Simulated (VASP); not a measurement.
Method: LDA (Ceperley-Alder, Perdew-Zunger), VASP's LDA PAW potentials (set 64) (plane waves; VASP).

Input for VASP

**INCAR**
```
ALGO=Normal
EDIFF=1E-7
ENCUT=400
ICHARG=11
ISMEAR=0
LASPH=.True.
LCHARG=.False.
LMAXMIX=4
LORBIT=11
LREAL=.False.
LWAVE=.False.
NELM=100
PREC=Accurate
SIGMA=0.05
SYSTEM=VS
```

POSCAR:
```
VS
1
    3.0972343958    -0.0000000000    -0.0000000000
   -1.5486171980     2.6822833655     0.0000000000
    0.0000000000     0.0000000000     5.9927996581
V S
2 2
Direct
  0.0000000000   0.0000000000   0.0000000000
  0.0000000000   0.0000000000   0.5000000000
  0.6666670000   0.3333330000   0.2500000000
  0.3333330000   0.6666670000   0.7500000000
```

KPOINTS:
```
k-points along high-symmetry lines
10
Line-mode
Reciprocal
  0.000000   0.000000   0.000000 ! GAMMA
  0.500000   0.000000   0.000000 ! M

  0.500000   0.000000   0.000000 ! M
  0.333333   0.333333   0.000000 ! K

  0.333333   0.333333   0.000000 ! K
  0.000000   0.000000   0.000000 ! GAMMA

  0.000000   0.000000   0.000000 ! GAMMA
  0.000000   0.000000   0.500000 ! A

  0.000000   0.000000   0.500000 ! A
  0.500000   0.000000   0.500000 ! L

  0.500000   0.000000   0.500000 ! L
  0.333333   0.333333   0.500000 ! H

  0.333333   0.333333   0.500000 ! H
  0.000000   0.000000   0.500000 ! A

  0.500000   0.000000   0.500000 ! L
  0.500000   0.000000   0.000000 ! M

  0.333333   0.333333   0.500000 ! H
  0.333333   0.333333   0.000000 ! K
```

POTCAR, in this order: V_sv S (LDA.64 set). Program: vasp_std. Read from the step before: CHGCAR.

What VASP printed:

### OUTCAR
```
 ion  position               nearest neighbor table
   1  0.000  0.000  0.000-   3 2.33   4 2.33   4 2.33   3 2.33   3 2.33   4 2.33
   2  0.000  0.000  0.500-   3 2.33   4 2.33   4 2.33   3 2.33   3 2.33   4 2.33
   3  0.667  0.333  0.250-   1 2.33   2 2.33   1 2.33   2 2.33   1 2.33   2 2.33
   4  0.333  0.667  0.750-   1 2.33   2 2.33   1 2.33   2 2.33   1 2.33   2 2.33
  LATTYP: Found a hexagonal cell.
 ALAT       =     3.0972343958
 C/A-ratio  =     1.9348873518
 Subroutine PRICEL returns:
 Original cell was already a primitive cell.
 Subroutine GETGRP returns: Found 24 space group operations
The static configuration has the point symmetry D_3d.
 The point group associated with its full space group is D_6h.
The dynamic configuration has the point symmetry D_3d.
 Subroutine INISYM returns: Found 24 space group operations
   k-points           NKPTS =     90   k-points in BZ     NKDIM =     90   number of bands    NBANDS=     23
   number of dos      NEDOS =    301   number of ions     NIONS =      4
   total plane-waves  NPLWV =  16000
   dimension x,y,z NGX =    20 NGY =   20 NGZ =   40
   dimension x,y,z NGXF=    40 NGYF=   40 NGZF=   80
   ions per type =               2   2
   PREC   = accura    normal or accurate (medium, high low for compatibility)
   ISTART =      0    job   : 0-new  1-cont  2-samecut
   ICHARG =     11    charge: 1-file 2-atom 10-const
   ISPIN  =      1    spin polarized calculation?
   LNONCOLLINEAR =      F non collinear calculations
   LSORBIT =      F    spin-orbit coupling
   INIWAV =      1    electr: 0-lowe 1-rand  2-diag
   ENCUT  =  400.0 eV  29.40 Ry    5.42 a.u.   5.05  5.05  9.77*2*pi/ulx,y,z
   NELM   =    100;   NELMIN=  2; NELMDL= -5     # of ELM steps
   EDIFF  = 0.1E-06   stopping-criterion for ELM
   LREAL  =      F    real-space projection
   NLSPLINE    = F    spline interpolate recip. space projectors
   LMAXMIX     =    4 max onsite mixed and CHGCAR
   VOSKOWN=      0    Vosko Wilk Nusair interpolation
   EDIFFG = 0.1E-05   stopping-criterion for IOM
   NSW    =      0    number of steps for IOM
   NBLOCK =      1;   KBLOCK =      1    inner block; outer block
   IBRION =     -1    ionic relax: 0-MD 1-quasi-New 2-CG
   NFREE  =      0    steps in history (QN), initial steepest desc. (CG)
...
```

OSZICAR:
```
       N       E                     dE             d eps       ncg     rms          rms(c)
DAV:   1     0.365446187514E+03    0.36545E+03   -0.18846E+04  4332   0.149E+03
DAV:   2    -0.873735397407E+01   -0.37418E+03   -0.36822E+03  4369   0.476E+02
DAV:   3    -0.321035532276E+02   -0.23366E+02   -0.23057E+02  5710   0.111E+02
DAV:   4    -0.326954854880E+02   -0.59193E+00   -0.55776E+00  4879   0.153E+01
DAV:   5    -0.327123480143E+02   -0.16863E-01   -0.16768E-01  5180   0.223E+00
DAV:   6    -0.327128601162E+02   -0.51210E-03   -0.50968E-03  5070   0.350E-01
DAV:   7    -0.327128787784E+02   -0.18662E-04   -0.18654E-04  5365   0.591E-02
DAV:   8    -0.327128795860E+02   -0.80758E-06   -0.80748E-06  4725   0.108E-02
DAV:   9    -0.327128796217E+02   -0.35709E-07   -0.34856E-07  4351   0.220E-03
   1 F= -.32712880E+02 E0= -.32710417E+02  d E =-.492430E-02
```

### OUTCAR
```
 val. band max:       11.5332668747   @ k =   0.0000   0.0000   0.2222

 cond. band min:      11.5409830564   @ k =   0.4815   0.0370   0.0000



 k-point     1 :       0.0000    0.0000    0.0000
  band No.  band energies     occupation
      1     -52.0646      2.00000
      2     -52.0449      2.00000
      3     -26.6175      2.00000
      4     -26.3822      2.00000
      5     -26.2823      2.00000
      6     -26.2823      2.00000
      7     -26.2617      2.00000
      8     -26.2617      2.00000
      9      -5.1815      2.00000
     10      -3.3975      2.00000
     11       2.7902      2.00000
     12       7.2742      2.00000
     13       7.2742      2.00000
     14       8.4402      2.00000
     15       8.5417      2.00000
     16      10.4059      2.00000
     17      10.4059      2.00000
     18      10.5204      2.00000
     19      10.5204      2.00000
     20      10.7772      2.00000
     21      10.7772      2.00000
     22      12.3249      0.00000
     23      12.3249      0.00000

 k-point     2 :       0.0556    0.0000    0.0000
  band No.  band energies     occupation
      1     -52.0640      2.00000
      2     -52.0444      2.00000
      3     -26.6160      2.00000
      4     -26.3815      2.00000
      5     -26.2893      2.00000
      6     -26.2841      2.00000
      7     -26.2684      2.00000
      8     -26.2634      2.00000
      9      -5.1280      2.00000
     10      -3.3789      2.00000
     11       2.8539      2.00000
     12       7.1728      2.00000
     13       7.2730      2.00000
     14       8.2577      2.00000
     15       8.5200      2.00000
     16       9.8869      2.00000
     17      10.0007      2.00000
     18      10.5652      2.00000
     19      10.6817      2.00000
     20      11.1043      2.00000
     21      11.1989      2.00000
     22      12.3126      0.00000
     23      12.3478      0.00000

 k-point     3 :       0.1111    0.0000    0.0000
  band No.  band energies     occupation
...
```

The density is held fixed in this step, so its total energy and stress have no physical meaning.

The structure comes from a computed database's VS entry (P6_3/mmc); how it stands against other phases isn't given here. It was relaxed first, which changed the volume by -7 %. The run is not spin-polarised, so no magnetic state was tried.
